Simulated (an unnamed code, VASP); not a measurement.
**Zn16Mo3S6 (MoS2 on Zn): VASP beside the unnamed code**

Wanted: the spread between two codes on one cell, functional and k mesh.

Main program and level: unnamed code; plane waves, with VASP 6.6.1 beside it; single point at PBE with D3(BJ).

## Step 1: The structure

The cell holds 25 atoms: 16 Zn, 3 Mo and 6 S. Cell: a = 5.453 Å, b = 5.453 Å, c = 30.109 Å, α = 90.0°, β = 90.0°, γ = 120.0°. It derives from MoS2. As first built, before any earlier steps moved the atoms: MoS2 on 4 layers of Zn, the metal strained to the sheet. Vacuum lies along c.

## Step 2: VASP: single point, PBE with D3(BJ)

With cell and atoms fixed, the geometry can't cause a difference; cores, projectors, grids and the points listed under the comparison can.

Lines of VASP's logs that name or quote its potential files are left out.

File INCAR:

```
SYSTEM = Zn16Mo3S6
PREC = Normal
ENCUT = 330
EDIFF = 1E-06
NELM = 120
ISMEAR = 1
SIGMA = 0.1
LREAL = .FALSE.
ALGO = Fast
GGA = PE
IVDW = 12
NBANDS = 156
LASPH = .TRUE.
LORBIT = 11
LWAVE = .FALSE.
LCHARG = .TRUE.
KPAR = 4
IDIPOL = 3
LDIPOL = .TRUE.
DIPOL = 0.5 0.5 0.478
LVHAR = .TRUE.
LVACPOTAV = .TRUE.
NEDOS = 1500
```

File POSCAR:

```
Zn16Mo3S6
1.0
    4.7221804690      2.7263521650      0.0000000000
   -4.7221804690      2.7263521650      0.0000000000
    0.0000000000      0.0000000000     30.1085499200
Zn Mo S
16 3 6
Selective dynamics
Direct
    0.0000000000      0.0000000000      0.2657052570  F F F
    0.0000000000      0.5000000000      0.2657052570  F F F
    0.5000000000      0.0000000000      0.2657052570  F F F
    0.5000000000      0.5000000000      0.2657052570  F F F
    0.1666666670      0.3333333330      0.3461891360  F F F
    0.1666666670      0.8333333330      0.3461891360  F F F
    0.6666666670      0.3333333330      0.3461891360  F F F
    0.6666666670      0.8333333330      0.3461891360  F F F
    0.0000000000      0.0000000000      0.4220807594  T T T
    0.0007062464      0.4995110028      0.4218157958  T T T
    0.4988047564      0.9992937536      0.4218157958  T T T
    0.5004889972      0.5011952436      0.4218157958  T T T
    0.1641714801      0.3333301229      0.5002260307  T T T
    0.1691586438      0.8358285199      0.5002260307  T T T
    0.6666666670      0.3333333330      0.4979592551  T T T
    0.6666698771      0.8308413562      0.5002260307  T T T
    0.3335189011      0.3333298588      0.6468499294  T T T
    0.6666701412      0.0001890423      0.6468499294  T T T
    0.9998109577      0.6664810989      0.6468499294  T T T
    0.3325652459      0.9992600378      0.5945235816  T T T
    0.6666947918      0.6674347541      0.5945235816  T T T
    0.0007399622      0.3333052082      0.5945235816  T T T
    0.3328847738      0.9995543494      0.6989261368  T T T
    0.6666695756      0.6671152262      0.6989261368  T T T
    0.0004456506      0.3333304244      0.6989261368  T T T
```

File KPOINTS:

```
Automatic mesh
0
Gamma
9 9 1
0 0 0
```

Potentials, in the order of the species: Zn, Mo_sv and S (PBE family, release 64).

The run is started by

```bash
$ mpirun -np 4 vasp_std
```

Numbers of over 12 decimals in the logs are rounded to 6 here.

What it wrote:

```text
[banner, memory and clock lines left out]
running    4 mpi-ranks, on    1 nodes
 distrk:  each k-point on    1 cores,    4 groups
 distr:  one band on    1 cores,    1 groups

 POSCAR found type information on POSCAR ZnMoS
 POSCAR found :  3 types and      25 ions
|                                                                             |
|               ----> ADVICE to this user running VASP <----                  |
|                                                                             |
|     You have a (more or less) 'large supercell' and for larger cells it     |
|     might be more efficient to use real-space projection operators.         |
|     Therefore, try LREAL= Auto in the INCAR file.                           |
|     Mind: For very accurate calculation, you might also keep the            |
|     reciprocal projection scheme (i.e. LREAL=.FALSE.).                      |
|                                                                             |

 LDA part: xc-table for (Slater+PW92), standard interpolation
 POSCAR, INCAR and KPOINTS ok, starting setup
 FFT: planning ... GRIDC
 FFT: planning ... GRID_SOFT
 FFT: planning ... GRID
 WAVECAR not read
 entering main loop
       N       E                     dE             d eps       ncg     rms          rms(c)
DAV:   1     0.234178004947E+04    0.23418E+04   -0.10152E+05  4896   0.145E+03
DAV:   2     0.238845994941E+03   -0.21029E+04   -0.20321E+04  4792   0.419E+02
DAV:   3    -0.658890781021E+02   -0.30474E+03   -0.29314E+03  5136   0.164E+02
DAV:   4    -0.869606461172E+02   -0.21072E+02   -0.20589E+02  5296   0.377E+01
DAV:   5    -0.876642198360E+02   -0.70357E+00   -0.69280E+00  5928   0.551E+00    0.439E+01
RMM:   6    -0.832178584858E+02    0.44464E+01   -0.26090E+01  5185   0.166E+01    0.171E+01
RMM:   7    -0.104156741892E+03   -0.20939E+02   -0.73763E+00  5433   0.655E+00    0.291E+01
RMM:   8    -0.840200788980E+02    0.20137E+02   -0.50565E+00  5508   0.431E+00    0.109E+01
RMM:   9    -0.836904460671E+02    0.32963E+00   -0.39875E+00  5668   0.371E+00    0.514E+00
RMM:  10    -0.823433750033E+02    0.13471E+01   -0.61812E-01  5443   0.241E+00    0.353E+00
RMM:  11    -0.822722563757E+02    0.71119E-01   -0.71668E-02  5563   0.576E-01    0.273E+00
RMM:  12    -0.821297349619E+02    0.14252E+00   -0.84160E-02  5500   0.485E-01    0.133E+00
RMM:  13    -0.820398748446E+02    0.89860E-01   -0.18666E-02  5556   0.292E-01    0.120E+00
RMM:  14    -0.820120881040E+02    0.27787E-01   -0.73428E-03  6118   0.125E-01    0.115E+00
[...]
RMM:  27    -0.817935670556E+02   -0.17011E-04   -0.62081E-05  5454   0.171E-02    0.324E-02
RMM:  28    -0.817935610517E+02    0.60039E-05   -0.27942E-05  5163   0.107E-02    0.724E-03
RMM:  29    -0.817935847375E+02   -0.23686E-04   -0.72600E-06  4114   0.660E-03    0.150E-02
RMM:  30    -0.817935743310E+02    0.10406E-04   -0.77399E-06  4131   0.401E-03    0.964E-03
RMM:  31    -0.817935769665E+02   -0.26355E-05   -0.28649E-06  3634   0.275E-03    0.484E-03
RMM:  32    -0.817935801340E+02   -0.31674E-05   -0.32342E-06  3731   0.269E-03    0.413E-03
RMM:  33    -0.817935824543E+02   -0.23203E-05   -0.12218E-06  3328   0.194E-03    0.398E-03
RMM:  34    -0.817935830066E+02   -0.55235E-06   -0.38093E-07  2568   0.117E-03
|                                                                             |
|           W    W    AA    RRRRR   N    N  II  N    N   GGGG   !!!           |
|           W    W   A  A   R    R  NN   N  II  NN   N  G    G  !!!           |
|           W    W  A    A  R    R  N N  N  II  N N  N  G       !!!           |
|           W WW W  AAAAAA  RRRRR   N  N N  II  N  N N  G  GGG   !            |
|           WW  WW  A    A  R   R   N   NN  II  N   NN  G    G                |
|           W    W  A    A  R    R  N    N  II  N    N   GGGG   !!!           |
|                                                                             |
|     Did not find any points to average over, which means that no vacuum     |
|     field-free region was found. Please increase the size of  your cell     |
|     in the dimension of the dipole correction to obtain accurate            |
|     workfunction values.                                                    |
|                                                                             |

   1 F= -.90771242E+02 E0= -.90769555E+02  d E =-.506178E-02
```

From OUTCAR (step 2):

```text
ion  position               nearest neighbor table
   1  0.000  0.000  0.266-   2 2.73   3 2.73   2 2.73   3 2.73   4 2.73   4 2.73   8 2.89   5 2.89
                             6 2.89
   2  0.000  0.500  0.266-   1 2.73   4 2.73   1 2.73   4 2.73   3 2.73   3 2.73   7 2.89   6 2.89
                             5 2.89
   3  0.500  0.000  0.266-   1 2.73   4 2.73   4 2.73   1 2.73   2 2.73   2 2.73   7 2.89   6 2.89
                             8 2.89
   4  0.500  0.500  0.266-   2 2.73   3 2.73   3 2.73   2 2.73   1 2.73   1 2.73   8 2.89   5 2.89
                             7 2.89
   5  0.167  0.333  0.346-   6 2.73   7 2.73   6 2.73   7 2.73   8 2.73   8 2.73  10 2.76  12 2.77
                             9 2.77   4 2.89   1 2.89   2 2.89
   6  0.167  0.833  0.346-   5 2.73   8 2.73   5 2.73   8 2.73   7 2.73   7 2.73  11 2.76  10 2.77
                             9 2.77   3 2.89   2 2.89   1 2.89
   7  0.667  0.333  0.346-   5 2.73   8 2.73   8 2.73   5 2.73   6 2.73   6 2.73  10 2.77  11 2.77
                            12 2.77   3 2.89   2 2.89   4 2.89
   8  0.667  0.833  0.346-   6 2.73   7 2.73   7 2.73   6 2.73   5 2.73   5 2.73  12 2.76  11 2.77
                             9 2.77   4 2.89   1 2.89   3 2.89
   9  0.000  0.000  0.422-  11 2.72  10 2.72  12 2.72  10 2.73  11 2.73  12 2.73   8 2.77   5 2.77
                             6 2.77  13 2.83  16 2.83  14 2.83
  10  0.001  0.500  0.422-  12 2.72  11 2.72   9 2.72   9 2.73  12 2.73  11 2.73   5 2.76   6 2.77
                             7 2.77  15 2.78  13 2.83  14 2.85
  11  0.499  0.999  0.422-  12 2.72  10 2.72   9 2.72   9 2.73  12 2.73  10 2.73   6 2.76   8 2.77
                             7 2.77  15 2.78  14 2.83  16 2.85
  12  0.500  0.501  0.422-  11 2.72  10 2.72   9 2.72   9 2.73  10 2.73  11 2.73   8 2.76   5 2.77
                             7 2.77  15 2.78  16 2.83  13 2.85
  13  0.164  0.333  0.500-  15 2.71  14 2.73  16 2.73  14 2.73  16 2.73  15 2.74  10 2.83   9 2.83
                            12 2.85
  14  0.169  0.836  0.500-  15 2.71  13 2.73  16 2.73  16 2.73  13 2.73  15 2.74  11 2.83   9 2.83
                            10 2.85
  15  0.667  0.333  0.498-  13 2.71  16 2.71  14 2.71  16 2.74  13 2.74  14 2.74  10 2.78  11 2.78
                            12 2.78
  16  0.667  0.831  0.500-  15 2.71  14 2.73  13 2.73  14 2.73  13 2.73  15 2.74  12 2.83   9 2.83
                            11 2.85
  17  0.334  0.333  0.647-  25 2.40  23 2.40  24 2.40  22 2.40  20 2.41  21 2.41  18 3.15  19 3.15
                            18 3.15  19 3.15  19 3.15  18 3.15
  18  0.667  0.000  0.647-  24 2.40  25 2.40  23 2.40  21 2.40  22 2.41  20 2.41  17 3.15  19 3.15
                            19 3.15  17 3.15  17 3.15  19 3.15
  19  1.000  0.666  0.647-  23 2.40  24 2.40  25 2.40  20 2.40  21 2.41  22 2.41  18 3.15  17 3.15
                            18 3.15  17 3.15  17 3.15  18 3.15
  20  0.333  0.999  0.595-  19 2.40  17 2.41  18 2.41
  21  0.667  0.667  0.595-  18 2.40  19 2.41  17 2.41
  22  0.001  0.333  0.595-  17 2.40  18 2.41  19 2.41
  23  0.333  1.000  0.699-  19 2.40  17 2.40  18 2.40
  24  0.667  0.667  0.699-  18 2.40  19 2.40  17 2.40
  25  0.000  0.333  0.699-  17 2.40  18 2.40  19 2.40

  LATTYP: Found a hexagonal cell.
 ALAT       =     5.4527043299
 C/A-ratio  =     5.5217646324

 Subroutine GETGRP returns: Found  3 space group operations
 (whereof  3 operations were pure point group operations)

The static configuration has the point symmetry C_3 .

 Found     15 irreducible k-points:

   k-points           NKPTS =     15   k-points in BZ     NKDIM =     15   number of bands    NBANDS=    156

   dimension x,y,z NGX =    24 NGY =   24 NGZ =  140
   dimension x,y,z NGXF=    48 NGYF=   48 NGZF=  280

   ENCUT  =  330.0 eV  24.25 Ry    4.92 a.u.   8.08  8.08 44.60*2*pi/ulx,y,z

   NELECT =     270.0000    total number of electrons

 k-points in reciprocal lattice and weights: Automatic mesh
   0.00000000  0.00000000  0.00000000       0.012
   0.11111111  0.00000000  0.00000000       0.074
   0.22222222  0.00000000  0.00000000       0.074
   0.33333333 -0.00000000  0.00000000       0.074
   0.44444444  0.00000000  0.00000000       0.074
   0.11111111  0.11111111  0.00000000       0.074
   0.22222222  0.11111111  0.00000000       0.074
  -0.22222222  0.33333333  0.00000000       0.074
   0.33333333  0.11111111  0.00000000       0.074
[...]
-0.33333333 -0.44444444  0.00000000       0.074
   0.33333333  0.33333333  0.00000000       0.025

 dipolmoment           0.000000      0.000000      0.048345 electrons x Angstroem

 average (electrostatic) potential at core
       1 -39.1149       2 -39.1169       3 -39.1169       4 -39.1169       5 -39.4040
       6 -39.4040       7 -39.4072       8 -39.4040       9 -39.4377      10 -39.4450
      11 -39.4450      12 -39.4450      13 -39.2036      14 -39.2036      15 -39.2240
      16 -39.2036      17 -82.2997      18 -82.2997      19 -82.2997      20 -92.1928
      21 -92.1928      22 -92.1928      23 -92.0613      24 -92.0613      25 -92.0613

 E-fermi :   0.5350

 k-point     1 :       0.0000    0.0000    0.0000
  band No.  band energies     occupation
    ...
    132      -0.8773      2.00000
    133      -0.8773      2.00000
    134      -0.8197      2.00000
    135      -0.7236      2.00000
    136      -0.2897      2.00000
    137       0.9159     -0.00000
    138       0.9975     -0.00000
    139       0.9975     -0.00000
    140       1.0762     -0.00000
    141       1.0762     -0.00000
    ...

 k-point     2 :       0.1111    0.0000    0.0000
  band No.  band energies     occupation
    ...
    132      -0.8615      2.00000
    133      -0.5852      2.00000
    134      -0.5539      2.00000
    135      -0.3777      2.00000
    136      -0.2826      2.00000
    137       0.8288     -0.00026
    138       0.8779     -0.00001
    139       1.1154     -0.00000
    140       1.1726     -0.00000
    141       1.2460     -0.00000
    ...

 k-point     3 :       0.2222    0.0000    0.0000
  band No.  band energies     occupation
    ...
    132      -0.5648      2.00000
    133      -0.2592      2.00000
    134      -0.0931      2.00000
    135      -0.0708      2.00000
    136      -0.0130      2.00000
    137       1.3381     -0.00000
    138       1.3936     -0.00000
    139       1.4020     -0.00000
    140       1.4882     -0.00000
    141       1.6513     -0.00000
    ...

 Edisp (eV)   -8.97766

  Total     -13.88966   -13.88966    -0.89524     0.00002    -0.00000     0.00000
  in kB     -28.70502   -28.70502    -1.85013     0.00004    -0.00000     0.00000
  external pressure =      -19.75 kB  Pullay stress =        0.00 kB

  energy-cutoff  :      330.00
  volume of cell :      775.25
      direct lattice vectors                 reciprocal lattice vectors
     4.722180469  2.726352165  0.000000000     0.105883289  0.183395236  0.000000000
    -4.722180469  2.726352165  0.000000000    -0.105883289  0.183395236  0.000000000
     0.000000000  0.000000000 30.108549920     0.000000000  0.000000000  0.033213157

 POSITION                                       TOTAL-FORCE (eV/Angst)
 -----------------------------------------------------------------------------------
      0.00000      0.00000      8.00000        -0.000000      0.000000      0.102054
     -2.36109      1.36318      8.00000         0.000989      0.004654      0.101632
      2.36109      1.36318      8.00000         0.003536     -0.003184      0.101632
      0.00000      2.72635      8.00000        -0.004525     -0.001470      0.101632
     -0.78703      1.36318     10.42325         0.006878     -0.004854     -0.151450
     -3.14812      2.72635     10.42325        -0.007643     -0.003530     -0.151450
      1.57406      2.72635     10.42325        -0.000000      0.000000     -0.158957
     -0.78703      4.08953     10.42325         0.000764      0.008384     -0.151450
      0.00000      0.00000     12.70824        -0.000000      0.000000      0.023774
     -2.35545      1.36377     12.70026         0.006838      0.005163      0.020794
     -2.36340      4.08434     12.70026         0.001052     -0.008503      0.020794
     -0.00334      2.73094     12.70026        -0.007890      0.003340      0.020794
     -0.79880      1.35636     15.06108        -0.001551      0.004161      0.018214
     -3.14814      2.73995     15.06108         0.004379     -0.000738      0.018214
      1.57406      2.72635     14.99283        -0.000000      0.000000      0.007049
     -0.77525      4.08274     15.06108        -0.002828     -0.003424      0.018214
      0.00089      1.81806     19.47571        -0.007147     -0.005032     -0.008693
      3.14724      1.81809     19.47571         0.007931     -0.003674     -0.008693
      1.57404      4.54290     19.47571        -0.000784      0.008706     -0.008693
     -3.14825      3.63102     17.90024        -0.001795     -0.000667      0.020167
     -0.00349      3.63731     17.90024         0.000320      0.001888      0.020167
     -1.57043      0.91072     17.90024         0.001475     -0.001221      0.020167
     -3.14813      3.63270     21.04365        -0.000226      0.014987      0.008029
     -0.00210      3.63637     21.04365         0.013092     -0.007298      0.008029
     -1.57194      0.90999     21.04365        -0.012866     -0.007690      0.008029
 -----------------------------------------------------------------------------------
    total drift:                               -0.000005     -0.000473      0.041750

  FREE ENERGIE OF THE ION-ELECTRON SYSTEM (eV)
  ---------------------------------------------------
  free  energy   TOTEN  =       -90.7712420973 eV

  energy  without entropy=      -90.7661803143  energy(sigma->0) =      -90.76955484

 vacuum level on the upper side and lower side of the slab         5.142         4.800

 total charge
# of ion       s       p       d       tot
------------------------------------------
    1        0.596   0.375   9.711  10.682
    2        0.596   0.375   9.711  10.682
    3        0.596   0.375   9.711  10.682
    4        0.596   0.375   9.711  10.682
    5        0.595   0.440   9.714  10.749
    6        0.595   0.440   9.714  10.749
    7        0.595   0.440   9.714  10.749
    8        0.595   0.440   9.714  10.749
    9        0.598   0.443   9.716  10.758
   10        0.599   0.447   9.716  10.762
   11        0.599   0.447   9.716  10.762
   12        0.599   0.447   9.716  10.762
   13        0.596   0.386   9.716  10.698
   14        0.596   0.386   9.716  10.698
   15        0.603   0.391   9.714  10.707
   16        0.596   0.386   9.716  10.698
   17        2.291   6.221   3.961  12.474
   18        2.291   6.221   3.961  12.474
   19        2.291   6.221   3.961  12.474
   20        1.367   2.343   0.000   3.710
   21        1.367   2.343   0.000   3.710
   22        1.367   2.343   0.000   3.710
   23        1.364   2.342   0.000   3.706
   24        1.364   2.342   0.000   3.706
   25        1.364   2.342   0.000   3.706
--------------------------------------------------
tot         24.616  39.312 167.310 231.238

[... 3 further parts left out ...]
```

This run has no spin polarisation, although Mo can carry a moment.

(Continued in part 2 of 2.)

[Lines on the potential files, build, host, timing and source positions are cut from VASP's logs without a mark.]

[Logs are printed without paths, hosts, clocks, repeated set-up lines and the standing remarks that a program may print on its own settings, such as how far it seeks lower states.]

[Hosts, paths, dates, database ids (printed as entryN), source tags and the programs' standing remarks are cut or masked in the printed files.]
